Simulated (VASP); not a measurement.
All values below come from PBEsol GGA, VASP's PBE PAW potentials (set 64) (plane waves; VASP).

VASP input:

POSCAR:
```
Ge3N4
8.0654220
  1.0000000000   0.0000000000   0.0000000000
 -0.5000000000   0.8660253611   0.0000000000
  0.0000000000   0.0000000000   0.3830016582
Ge N
6 8
Cart
  0.7114100000   0.2039316520   0.2872512436
 -0.2114100000   0.6620937091   0.0957504145
  0.1790950000   0.7180649282   0.0957504145
  0.3209050000   0.1479604329   0.2872512436
  0.4676850000   0.5141332761   0.2872512436
  0.0323150000   0.3518920850   0.0957504145
  0.5000005000   0.2886748317   0.2872512436
 -0.0000005000   0.5773505294   0.0957504145
  0.1832700000   0.8424001893   0.2872512436
  0.3167300000   0.0236251719   0.0957504145
  0.3620950000   0.5799165626   0.0957504145
  0.1379050000   0.2861087985   0.2872512436
 -0.3211750000   0.6035417344   0.2872512436
  0.8211750000   0.2624836267   0.0957504145
```

**INCAR**
```
SYSTEM  =  Ge3N4
PREC  =  Accurate; ENCUT  =  400; LREAL  =  Auto
LASPH  =  .TRUE.
EDIFF  =  1E-6; NELM  =  100; ALGO  =  Normal
LMAXMIX  =  4
ISMEAR  =  0; SIGMA  =  0.05
GGA  =  PS
ISIF  =  2
LWAVE  =  .FALSE.; LCHARG  =  .FALSE.
```

File KPOINTS:
```
Automatic mesh
0
Gamma
3 3 7
0 0 0
```

POTCAR, in this order: Ge_d N (PBE.64 set). Program: vasp_std.

What VASP printed:

OSZICAR:
```
       N       E                     dE             d eps       ncg     rms          rms(c)
DAV:   1     0.174972065018E+04    0.17497E+04   -0.45773E+04  2382   0.383E+03
DAV:   2     0.306738274039E+03   -0.14430E+04   -0.13681E+04  1776   0.106E+03
DAV:   3    -0.771135029141E+02   -0.38385E+03   -0.37018E+03  1998   0.279E+02
DAV:   4    -0.113964039650E+03   -0.36851E+02   -0.36409E+02  2086   0.104E+02
DAV:   5    -0.115336637135E+03   -0.13726E+01   -0.13643E+01  2192   0.194E+01    0.225E+01
DAV:   6    -0.100913801464E+03    0.14423E+02   -0.51709E+01  2664   0.521E+01    0.854E+00
DAV:   7    -0.100922062674E+03   -0.82612E-02   -0.46034E+00  2056   0.810E+00    0.535E+00
DAV:   8    -0.100789444034E+03    0.13262E+00   -0.42358E-01  2504   0.640E+00    0.966E-01
DAV:   9    -0.100773870412E+03    0.15574E-01   -0.91063E-02  2520   0.259E+00    0.298E-01
DAV:  10    -0.100775825214E+03   -0.19548E-02   -0.93654E-03  2238   0.692E-01    0.137E-01
DAV:  11    -0.100776384829E+03   -0.55962E-03   -0.17796E-03  2128   0.362E-01    0.276E-02
DAV:  12    -0.100776404465E+03   -0.19636E-04   -0.11449E-04  2276   0.683E-02    0.118E-02
DAV:  13    -0.100776437666E+03   -0.33201E-04   -0.35048E-05  2064   0.344E-02    0.729E-03
DAV:  14    -0.100776442297E+03   -0.46308E-05   -0.10615E-05  1824   0.147E-02    0.416E-03
DAV:  15    -0.100776442451E+03   -0.15418E-06   -0.12147E-06  1440   0.118E-02
   1 F= -.10077644E+03 E0= -.10077644E+03  d E =-.240274E-20
```

OUTCAR:
```
------------------------ aborting loop because EDIFF is reached ----------------------------------------
  FORCE on cell =-STRESS in cart. coord.  units (eV):
  Direction    XX          YY          ZZ          XY          YZ          ZX
  --------------------------------------------------------------------------------------
  Total       -5.0591423     -5.0591418     -5.2235480     -0.0000011     -0.0000000      0.0000000
  in kB      -46.5773661    -46.5773615    -48.0909789     -0.0000106     -0.0000000      0.0000000
  external PRESSURE =     -47.0819022 kB  Pullay stress =       0.0000000 kB
  volume of cell :      174.03
      direct lattice vectors                 reciprocal lattice vectors
     8.065422000  0.000000000  0.000000000     0.123986073  0.071583396  0.000000000
    -4.032711000  6.984860000  0.000000000     0.000000000  0.143166792  0.000000000
     0.000000000  0.000000000  3.089070000     0.000000000  0.000000000  0.323722026
  FREE ENERGIE OF THE ION-ELECTRON SYSTEM (eV)
  ---------------------------------------------------
  free  energy   TOTEN  =      -100.7764424510 eV

  energy  without entropy=     -100.7764424510  energy(sigma->0) =     -100.77644245
```
(Selected blocks of OUTCAR.)

At this cut-off the stress carries a Pulay error, which pulls relaxed volumes low.

The structure comes from a computed database's Ge3N4 entry; how it stands against other phases isn't given here. The cell was not relaxed at this level.
